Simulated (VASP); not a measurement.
# B9HN9Cl in VASP: further runs

The runs below take B9HN9Cl through single point, with PBEsol.

Everything below comes from runs of VASP 6.6.1. Logs are shortened: lines on timing, memory, paths and dates and some standing lists are left out, and cuts for length are marked.

### Step 1. The slab as given

The cell holds a slab with vacuum, 20 atoms: a = 7.530 Å, b = 7.530 Å, c = 11.000 Å, α = 90.00°, β = 90.00°, γ = 120.00°.

The cell was built by a generator and needn't be a form met in nature.

### Step 2. Single point, PBEsol

INCAR reads:

```
PREC = Accurate
ENCUT = 520
EDIFF = 1E-6
ISMEAR = -1
SIGMA = 0.05
LREAL = Auto
LASPH = T
NELM = 80
ALGO = Fast
ISIF = 2
LWAVE = F
LCHARG = F
GGA = PS
NBANDS = 56
```

KPOINTS reads:

```
regular mesh
0
Gamma
  2 2 1
```

POSCAR reads:

```
B9HN9Cl
1.0
    7.5300000000      0.0000000000      0.0000000000
   -3.7650000000      6.5211710000      0.0000000000
    0.0000000000      0.0000000000     11.0000000000
B N Cl H
9 9 1 1
Direct
   -0.0469227469     -0.0073913105      0.0894727273
   -0.0373516190      0.3451373994      0.0883454545
   -0.0727374963      0.6592527630      0.0764636364
    0.2741240833      0.0139852183      0.0856000000
    0.2793687585      0.3467322050      0.0751363636
    0.2733967060      0.6738053641      0.0668818182
    0.6259848672      0.0209471581      0.1128909091
    0.0774957062     -0.9607323593      0.4484909091
    0.6288137298      0.7020364901      0.0917727273
    0.1811039215      0.1397908443      0.0902090909
    0.1770848628      0.4455641479      0.0695727273
    0.1626590860      0.7785718240      0.0963727273
    0.4985248226      0.1089221552      0.0941818182
    0.5110042989      0.4710657028      0.0644545455
    0.4956651418      0.7761642809      0.0765727273
    0.8467368297      0.1054258507      0.1112545455
    0.8610707972      0.4644257910      0.0743272727
    0.8538125501      0.7941058439      0.0904727273
    0.8181575701     -0.0581337309      0.4474636364
   16.5604858290     17.5635480192     -3.8525636364
```

Potentials or basis: VASP PAW PBE potentials, release 64 (B, N, Cl, H).

Command:

```sh
$ cat potpaw_PBE.64/B/POTCAR potpaw_PBE.64/N/POTCAR potpaw_PBE.64/Cl/POTCAR potpaw_PBE.64/H/POTCAR > POTCAR
$ mpirun -np 1 vasp_std > vasp.out
```

OUTCAR:

```text
PREC = Accurate
   ENCUT = 520
   EDIFF = 1E-6
   ISMEAR = -1
   LREAL = Auto
   LASPH = T
   NELM = 80
   ISIF = 2
   GGA = PS

 ion  position               nearest neighbor table
   1  0.953  0.993  0.089-  18 1.29  16 1.45  10 1.51
   2  0.963  0.345  0.088-  11 1.41  17 1.45  16 1.58
   3  0.927  0.659  0.076-  17 1.29  18 1.39  12 1.55
   4  0.274  0.014  0.086-  10 1.43  13 1.47  12 1.54
   5  0.279  0.347  0.075-  11 1.31  10 1.36  14 1.52
   6  0.273  0.674  0.067-  12 1.44  15 1.45  11 1.49
   7  0.626  0.021  0.113-  13 1.43  16 1.45  15 1.65
   8  0.077  0.039  0.448-  19 1.71
   9  0.629  0.702  0.092-  20 1.09  15 1.38  18 1.48  14 1.54
  10  0.181  0.140  0.090-   5 1.36   4 1.43   1 1.51
  11  0.177  0.446  0.070-   5 1.31   2 1.41   6 1.49
  12  0.163  0.779  0.096-   6 1.44   4 1.54   3 1.55
  13  0.499  0.109  0.094-   7 1.43   4 1.47
  14  0.511  0.471  0.064-  20 1.09   5 1.52   9 1.54
  15  0.496  0.776  0.077-   9 1.38   6 1.45   7 1.65
  16  0.847  0.105  0.111-   1 1.45   7 1.45   2 1.58
  17  0.861  0.464  0.074-   3 1.29   2 1.45
  18  0.854  0.794  0.090-   1 1.29   3 1.39   9 1.48
  19  0.818  0.942  0.447-   8 1.71
  20  0.560  0.564  0.147-   9 1.09  14 1.09

  LATTYP: Found a hexagonal cell.
 ALAT       =     7.5300000000
 C/A-ratio  =     1.4608233732

  Lattice vectors:

 A1 = (   7.5300000000,   0.0000000000,   0.0000000000)
 A2 = (  -3.7650000000,   6.5211710000,   0.0000000000)
 A3 = (   0.0000000000,   0.0000000000,  11.0000000000)

Analysis of symmetry for initial positions (statically):
=====================================================================
 Subroutine PRICEL returns:
 Original cell was already a primitive cell.

 Routine SETGRP: Setting up the symmetry group for a
 hexagonal supercell.

 Subroutine GETGRP returns: Found  1 space group operations
 (whereof  1 operations were pure point group operations)
 out of a pool of 24 trial point group operations.

The static configuration has the point symmetry C_1 .

Analysis of symmetry for dynamics (positions and initial velocities):
=====================================================================
 Subroutine PRICEL returns:
 Original cell was already a primitive cell.

 Routine SETGRP: Setting up the symmetry group for a
 hexagonal supercell.

 Subroutine GETGRP returns: Found  1 space group operations
[... 121 lines left out ...]
   NSW    =      0    number of steps for IOM
   IBRION =     -1    ionic relax: 0-MD 1-quasi-New 2-CG
   NFREE  =      0    steps in history (QN), initial steepest desc. (CG)
   ISIF   =      2    stress and relaxation
   ISYM   =      2    0-nonsym 1-usesym 2-fastsym
   POTIM  = 0.5000    time-step for ionic-motion
   TEBEG  =    0.0;   TEEND  =   0.0 temperature during run
   PSTRESS=    0.0 pullay stress
   NELECT =      80.0000    total number of electrons
   NUPDOWN=      -1.0000    fix difference up-down
   EMIN   =  10.00;   EMAX   =-10.00  energy-range for DOS
   EFERMI =   0.00;   METHOD = LEGACY
   ISMEAR =    -1;   SIGMA  =   0.05  broadening in eV -4-tet -1-fermi 0-gaus
   EFERMI_NEDOS =   21; number of points for ismear=-14 and -15
   IALGO  =     68    algorithm
   IMIX   =      4    mixing-type and parameters
     AMIX     =   0.40;   BMIX     =  1.00
     AMIX_MAG =   1.60;   BMIX_MAG =  1.00
  volume/ion in A,a.u.               =      27.01       182.26
  Fermi-wavevector in a.u.,A,eV,Ry     =   0.866165  1.636814 10.207649  0.750241
  Thomas-Fermi vector in A             =   1.984514
   LORBIT       =      0    0 simple, 1 ext, 2 COOP (PROOUT), +10 PAW based schemes
   GGA     = PS    functional components
   LHFCALC =     F    Hartree Fock is set to
   AEXX    =    0.0000 exact exchange contribution
   IVDW    =     0    specifies the selected vdW correction
   LEPSILON=     F    determine dielectric tensor
   LRPA    =     F    only Hartree local field effects (RPA)
 non-spin polarized calculation
 RMM-DIIS sequential band-by-band and
  energy-cutoff  :      520.00
  volume of cell :      540.15
 maximum number of plane-waves:     14526
   NGX = 29   NGY = 29   NGZ = 41

 number of electron      80.0000000 magnetization

 Free energy of the ion-electron system (eV)
  ---------------------------------------------------
  ext. energy  EPLUGINS =         0.00000000
  ---------------------------------------------------
  free energy    TOTEN  =      -152.40062103 eV

  energy without entropy =     -152.36202399  energy(sigma->0) =     -152.38132251

 E-fermi :  -2.3103     XC(G=0):  -4.7677

 val. band max:       -2.9291912340   @ k =   0.5000  -0.0000   0.0000
 cond. band min:      -2.3096169995   @ k =   0.0000   0.5000   0.0000
 fundamental gap:      0.6195742345
 Fermi energy:        -2.3102541127

 k-point     1 :       0.0000    0.0000    0.0000
  band No.  band energies     occupation
      1     -21.3247      2.00000
      2     -19.9376      2.00000
      3     -19.7937      2.00000
      4     -19.4845      2.00000
      5     -18.9166      2.00000
      6     -18.6572      2.00000
[... 209 lines left out ...]
     51       3.6761      0.00000
     52       3.6875      0.00000
 [bands above 52 left out]

------------------------ aborting loop because EDIFF is reached ----------------------------------------

  FORCE on cell =-STRESS in cart. coord.  units (eV):
  Direction    XX          YY          ZZ          XY          YZ          ZX
  --------------------------------------------------------------------------------------
  -------------------------------------------------------------------------------------
  Total        6.8126693     11.2698136      0.8700357     -6.4382392     -4.8621758     -1.2705495
  in kB       20.2075955     33.4282825      2.5806816    -19.0969689    -14.4220829     -3.7686772
  external PRESSURE =      18.7388532 kB  Pullay stress =       0.0000000 kB

 VOLUME and BASIS-vectors are now :
 -----------------------------------------------------------------------------
  energy-cutoff  :      520.00
  volume of cell :      540.15
      direct lattice vectors                 reciprocal lattice vectors
     7.530000000  0.000000000  0.000000000     0.132802125  0.076673346  0.000000000
    -3.765000000  6.521171000  0.000000000     0.000000000  0.153346692  0.000000000
     0.000000000  0.000000000 11.000000000     0.000000000  0.000000000  0.090909091

 POSITION                                       TOTAL-FORCE (eV/Angst)
 -----------------------------------------------------------------------------------
      3.43950      6.47297      0.98420        -0.320794      8.717246      1.288622
      5.94930      2.25070      0.97180        -2.541528     -2.511615     -0.072501
      4.50020      4.29910      0.84110         2.906276      3.603630      1.219762
      2.01150      0.09120      0.94160         3.106491      0.228555      1.270873
      0.79820      2.26110      0.82650         5.039996      0.439645      0.001905
     -0.47820      4.39400      0.73570         0.907852     -0.319951      1.783023
[... 12 lines left out ...]
      2.61460      6.14207      4.92210        -0.212435     -0.087170      0.008103
      2.09870      3.67499      1.62180         0.133268     -6.497661      4.951272
 -----------------------------------------------------------------------------------
    total drift:                               -0.003492     -0.004238     -0.004702

  FREE ENERGIE OF THE ION-ELECTRON SYSTEM (eV)
  ---------------------------------------------------
  free  energy   TOTEN  =      -152.4006210265 eV

  energy  without entropy=     -152.3620239940  energy(sigma->0) =     -152.38132251
```

OSZICAR:

```text
N       E                     dE             d eps       ncg     rms          rms(c)
DAV:   1     0.653872796920E+03    0.65387E+03   -0.32329E+04   448   0.114E+03
DAV:   2    -0.636982933110E+02   -0.71757E+03   -0.68217E+03   656   0.275E+02
DAV:   3    -0.169768575622E+03   -0.10607E+03   -0.10477E+03   528   0.115E+02
[... 15 lines left out ...]
RMM:  19    -0.152400569761E+03   -0.56123E-05   -0.87348E-05   556   0.304E-02    0.106E-02
RMM:  20    -0.152400596463E+03   -0.26702E-04   -0.26995E-05   566   0.154E-02    0.739E-03
RMM:  21    -0.152400618283E+03   -0.21819E-04   -0.10464E-05   504   0.100E-02    0.283E-03
RMM:  22    -0.152400620950E+03   -0.26669E-05   -0.30338E-06   434   0.479E-03    0.237E-03
RMM:  23    -0.152400621027E+03   -0.76921E-07   -0.13222E-06   400   0.308E-03
   1 F= -.15240062E+03 E0= -.15238132E+03  d E =-.385970E-01
```

It took 2.1 min on 1 thread of Intel Xeon 6975P-C (Granite Rapids), shared host; peak memory 0.6 GiB.

Results:

```yaml
Free_energy: -152.4006 eV
Largest_force: 8.818 eV/Å
Band_gap_on_the_k_mesh: none (metal or under the smearing width)
```

Forces on the atoms (eV/Å):
```
B   -0.321  8.717  1.289
B   -2.542 -2.512 -0.073
B    2.906  3.604  1.220
B    3.106  0.229  1.271
B    5.040  0.440  0.002
B    0.908 -0.320  1.783
B   -1.183 -0.859 -2.501
B    0.208  0.090 -0.014
B    0.908  2.472 -6.727
N    0.055 -5.670 -0.770
N   -4.791  4.496 -0.432
N    0.143  1.271 -2.188
N    0.344 -1.540  0.439
N    0.018  0.300  0.580
N   -0.941  4.131  1.443
N   -1.897  2.823 -0.449
N    1.505 -5.780  0.208
N   -3.389 -5.306 -0.041
Cl  -0.212 -0.087  0.008
H    0.133 -6.498  4.951
```

Levels at points of the mesh, in eV from the Fermi level:
| k point | band 37 | band 38 | band 39 | band 40 | band 41 | band 42 | band 43 | band 44 |
| --- | --- | --- | --- | --- | --- | --- | --- | --- |
| (0.00, 0.00, 0.00) | -1.03 | -0.92 | -0.77 | 0.01 | 0.49 | 2.23 | 2.25 | 2.45 |
| (0.50, 0.00, 0.00) | -1.41 | -0.99 | -0.94 | -0.62 | 0.17 | 2.16 | 2.29 | 2.45 |
| (0.00, 0.50, 0.00) | -1.41 | -1.17 | -1.01 | -0.70 | 0.00 | 2.22 | 2.24 | 2.52 |
| (0.50, 0.50, 0.00) | -1.62 | -1.08 | -1.00 | -0.79 | 0.36 | 2.20 | 2.24 | 2.61 |

Caveat: the k mesh is coarse (spacing up to 0.48 Å⁻¹), so the values aren't converged; the PAW data sets were made with another functional, which shifts forces and pressure a little.

(Part 1 of 2 ends here.)
